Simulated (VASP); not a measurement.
# Honeycomb SnS bilayer, AA': relaxation and electronic structure, part 3 of 3

How does honeycomb SnS bilayer, AA' behave as a surface?

VASP 6.6.1; PBEsol with D3(BJ); plane waves and PAW (S, Sn).

So far. Step 4 (Potential and states of the slab): The vacuum level lies 4.76 eV above the highest filled level at the upper face; the two faces differ by 1.68 eV, the step that the slab's dipole of -0.105 e·Å makes. Step 5 (The slab in a field, field -0.1): Energy at zero smearing: -19.18473 eV.

**6. The slab in a field, field 0.1**

INCAR reads:

```
SYSTEM = SnS
PREC = Normal
ENCUT = 340
EDIFF = 1E-06
NELM = 120
ISMEAR = -1
SIGMA = 0.05
LREAL = .FALSE.
ALGO = Fast
GGA = PS
IVDW = 12
NBANDS = 16
LORBIT = 11
LWAVE = .FALSE.
LCHARG = .FALSE.
KPAR = 2
IDIPOL = 3
LDIPOL = .TRUE.
DIPOL = 0.5 0.5 0.5
EFIELD = 0.1
LVHAR = .TRUE.
```

POSCAR reads:

```
SnS
1.0
    3.6216703166      0.0000000000      0.0000000000
   -1.8108351583      3.1364584983      0.0000000000
    0.0000000000      0.0000000000     23.9200000000
S Sn
2 2
Direct
    0.6666666667      0.3333333333      0.3623155210
    0.3333333333      0.6666666667      0.5750120978
    0.3333333333      0.6666666667      0.4248299032
    0.6666666667      0.3333333333      0.6378424778
```

KPOINTS reads:

```
Automatic mesh
0
Gamma
12 12 1
0 0 0
```

Potentials, in the order of the species: S and Sn (PBE family, release 64).

On the command line:

```sh
$ mpirun -np 2 vasp_std
```

The log of the run:

```text
[... set-up lines as in an earlier step ...]
 entering main loop
       N       E                     dE             d eps       ncg     rms          rms(c)
DAV:   1     0.112182552227E+03    0.11218E+03   -0.52940E+03   608   0.643E+02
DAV:   2    -0.370520272569E+01   -0.11589E+03   -0.11125E+03   856   0.141E+02
DAV:   3    -0.185991759254E+02   -0.14894E+02   -0.14710E+02   848   0.591E+01
DAV:   4    -0.189932972796E+02   -0.39412E+00   -0.39314E+00   816   0.119E+01
DAV:   5    -0.190037002745E+02   -0.10403E-01   -0.10389E-01   872   0.187E+00    0.866E+00
RMM:   6    -0.184654916351E+02    0.53821E+00   -0.83373E-01   668   0.377E+00    0.591E+00
RMM:   7    -0.183941633512E+02    0.71328E-01   -0.28444E-01   638   0.245E+00    0.129E+00
RMM:   8    -0.183882684750E+02    0.58949E-02   -0.54050E-02   739   0.137E+00    0.310E-01
RMM:   9    -0.183855553152E+02    0.27132E-02   -0.10040E-02   737   0.644E-01    0.825E-02
RMM:  10    -0.183858599753E+02   -0.30466E-03   -0.31292E-03   840   0.330E-01    0.833E-02
RMM:  11    -0.183858999152E+02   -0.39940E-04   -0.54114E-04   842   0.142E-01    0.563E-02
RMM:  12    -0.183859576868E+02   -0.57772E-04   -0.16867E-04   740   0.725E-02    0.624E-02
RMM:  13    -0.183859590665E+02   -0.13797E-05   -0.57601E-05   772   0.412E-02    0.932E-03
RMM:  14    -0.183860352618E+02   -0.76195E-04   -0.36693E-05   776   0.282E-02    0.907E-03
RMM:  15    -0.183860631542E+02   -0.27892E-04   -0.12691E-05   702   0.152E-02    0.553E-03
RMM:  16    -0.183860767726E+02   -0.13618E-04   -0.52697E-06   677   0.100E-02    0.443E-03
RMM:  17    -0.183860940635E+02   -0.17291E-04   -0.29607E-06   613   0.752E-03    0.110E-03
RMM:  18    -0.183860999594E+02   -0.58959E-05   -0.10730E-06   590   0.396E-03    0.228E-03
RMM:  19    -0.183861066430E+02   -0.66836E-05   -0.65611E-07   520   0.258E-03    0.479E-04
RMM:  20    -0.183861101405E+02   -0.34975E-05   -0.18382E-07   432   0.196E-03    0.109E-03
RMM:  21    -0.183861126679E+02   -0.25273E-05   -0.97527E-08   351   0.142E-03    0.266E-04
RMM:  22    -0.183861133638E+02   -0.69588E-06   -0.27898E-08   272   0.130E-03
   1 F= -.19163695E+02 E0= -.19163694E+02  d E =-.173579E-05
```

It took 24 s on 2 MPI ranks of Intel Xeon Platinum 8488C (Sapphire Rapids), shared host; peak memory 0.39 GiB.

Parts of OUTCAR (step 6):

```text
   NELECT =      20.0000    total number of electrons

 dipolmoment           0.000000      0.000000     -0.052562 electrons x Angstroem

 E-fermi :  -1.4989

 k-point     1 :       0.0000    0.0000    0.0000
  band No.  band energies     occupation
    ...
      6      -3.4142      2.00000
      7      -3.4142      2.00000
      8      -2.5859      2.00000
      9      -2.5859      2.00000
     10      -2.4330      2.00000
     11      -0.0355      0.00000
     12       1.1131      0.00000
     13       2.0794      0.00000
     14       2.8210      0.00000
     15       2.8211      0.00000
    ...

 Edisp (eV)   -0.77758

  Total      -0.04672    -0.04672     0.01590     0.00000    -0.00000     0.00000
  in kB      -0.27548    -0.27548     0.09378     0.00000    -0.00000     0.00000
  external pressure =       -0.15 kB  Pullay stress =        0.00 kB

 POSITION                                       TOTAL-FORCE (eV/Angst)
 -----------------------------------------------------------------------------------
      1.81084      1.04549      8.66659         0.000000     -0.000000      0.003982
     -0.00000      2.09097     13.75429        -0.000000      0.000000      0.021684
     -0.00000      2.09097     10.16193        -0.000000     -0.000000     -0.018775
      1.81084      1.04549     15.25719        -0.000000      0.000000     -0.006891
 -----------------------------------------------------------------------------------
    total drift:                                0.000011      0.000018     -0.002254

  FREE ENERGIE OF THE ION-ELECTRON SYSTEM (eV)
  ---------------------------------------------------
  free  energy   TOTEN  =       -19.1636945626 eV

  energy  without entropy=      -19.1636928268  energy(sigma->0) =      -19.16369369

 vacuum level on the upper side and lower side of the slab         1.915         5.055

[... 8 parts as in an earlier step ...]

[... 9 further parts left out ...]
```

This step gave:

```
free energy (TOTEN)            : -19.16 eV
Fermi energy                   : -1.499 eV
dipole moment                  : 0, 0, -0.05256 e·Å
gap on the k-mesh              : 1.158 eV
least direct gap on the k-mesh : 1.605 eV
```

Zero at the Fermi level. Table of planar average of the electrostatic potential by height:

```tsv
height (Å)	planar average of the electrostatic potential (eV)
0.0	4.98
0.5	6.55
1.0	6.50
1.5	6.45
2.0	6.40
2.5	6.35
3.0	6.30
3.5	6.25
4.0	6.20
4.5	6.15
5.0	6.10
5.5	6.05
6.0	5.99
6.5	5.90
7.0	5.68
7.5	4.81
8.0	0.593
8.5	-8.91
9.0	-8.68
9.5	-6.47
10.0	-9.01
10.5	-7.65
11.0	-1.85
11.5	3.26
12.0	4.29
12.5	4.04
13.0	1.10
13.5	-8.53
14.0	-10.1
14.5	-6.95
15.0	-9.51
15.5	-9.10
16.0	-3.91
16.5	1.99
17.0	3.44
17.5	3.84
18.0	3.91
18.5	3.90
19.0	3.86
19.5	3.81
20.0	3.76
20.5	3.71
21.0	3.66
21.5	3.61
22.0	3.56
22.5	3.51
23.0	3.46
23.5	3.44
```

Energy at zero smearing: -19.16369 eV.

**7. Putting the energies together**

This step: slab, PBEsol + D3(BJ); plane waves and PAW (VASP 6.6.1).

No new run; the numbers come from the runs before.

This step gave:

```
polarisability per area of the slab or monolayer : 0.6668 Å
ionisation potential at the upper face           : 4.761 eV
```

VASP counts both for electrons: a positive EFIELD is a field along -c, and a positive dipole, in electrons times A, points along -c. Field, by row:

```tsv
EFIELD (eV/Å)	dipole along z (e Å)	energy change (eV)
-0.1	-0.1578	-0.01315
0	-0.1053	0
0.1	-0.05256	0.007888
```

The polarisability is the slope of the dipole against the field, as a volume for each unit of area.

**8. What came out**

```
ionisation potential of the slab                 : 4.76 eV
polarisability per area of the slab or monolayer : 0.667 Å
```

In words: The ionisation potential is 4.76 eV at the upper face and 6.44 eV at the lower. The atom that ends on top (Sn) moved outwards by 0.34 Å, counted from the mean of all atoms. Semilocal band edges put the ionisation potential too low and the gap too small. The slab has a gap, so the level below the vacuum is counted from the highest filled level.

[Lines on the potential files, build, host, timing and source positions are cut from VASP's logs without a mark.]

[Logs are printed without paths, hosts, clocks, repeated set-up lines and the standing remarks that a program may print on its own settings, such as how far it seeks lower states.]

[Hosts, paths, dates, database ids (printed as entryN), source tags and the programs' standing remarks are cut or masked in the printed files.]

[In band tables of VASP the shares of atoms and orbitals are scaled to a sum of 1 inside the atoms' spheres.]

[Runs that stopped without an error message from VASP are left out.]
